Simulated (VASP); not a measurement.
A convergence study with VASP on Ni$_{3}$Si (L1_2): a few settings are varied, all else stays as given below, so the limit is that of these other settings. The cell's lengths are 1 % over those of the tabulated start and one atom is moved, so it is off equilibrium.

```
Ni3Si
1.0
    3.54510     0.00000     0.00000
    0.00000     3.54510     0.00000
    0.00000     0.00000     3.54510
Si Ni
1 3
Cartesian
  0.00000   0.00000   0.00000
  0.00000   1.77255   1.77255
  1.77255   0.00000   1.77255
  1.83315   1.77255   0.00000
```

Level of theory: PBE GGA, VASP's PBE PAW potentials (set 64) (plane waves; VASP 6.6.1). The last row used: LREAL = Auto, 600 eV cut-off, 8×8×8 Γ-centred mesh, first-order Methfessel-Paxton smearing of 0.10 eV, potentials Si Ni.

```
setting                                        E (eV/atom)  pressure (GPa)  largest force (eV/Å)  plane waves
---------------------------------------------  -----------  --------------  --------------------  -----------
ENCUT = 300, LREAL = .FALSE., PREC = Normal        -5.9139           -6.45                 0.454          552
ENCUT = 400, LREAL = .FALSE., PREC = Normal        -5.9096           -6.70                 0.454          840
ENCUT = 500, LREAL = .FALSE., PREC = Normal        -5.9088           -6.24                 0.453         1145
ENCUT = 600, LREAL = .FALSE., PREC = Normal        -5.9086           -6.29                 0.453         1503
ENCUT = 500, LREAL = .FALSE., PREC = Accurate      -5.9088           -6.23                 0.453         1145
ENCUT = 600, LREAL = .FALSE., PREC = Accurate      -5.9086           -6.29                 0.453         1503
ENCUT = 300, LREAL = Auto, PREC = Normal           -5.9141           -6.56                 0.460          552
ENCUT = 400, LREAL = Auto, PREC = Normal           -5.9096           -6.40                 0.392          840
ENCUT = 500, LREAL = Auto, PREC = Normal           -5.9086           -6.38                 0.445         1145
ENCUT = 600, LREAL = Auto, PREC = Normal           -5.9094           -6.32                 0.452         1503
ENCUT = 300, LREAL = Auto, PREC = Accurate         -5.9144           -6.49                 0.455          552
ENCUT = 400, LREAL = Auto, PREC = Accurate         -5.9098           -6.73                 0.453          840
ENCUT = 500, LREAL = Auto, PREC = Accurate         -5.9089           -6.21                 0.453         1145
ENCUT = 600, LREAL = Auto, PREC = Accurate         -5.9089           -6.20                 0.456         1503
```

Left out are rungs that failed or repeat a setting and relaxations that didn't move; long series are thinned to 24 rows.

The compound is Ni3Si in the L1_2 structure. The cell was not relaxed at this level, it is distorted from the ideal structure. The run is not spin-polarised, so no magnetic state was tried.
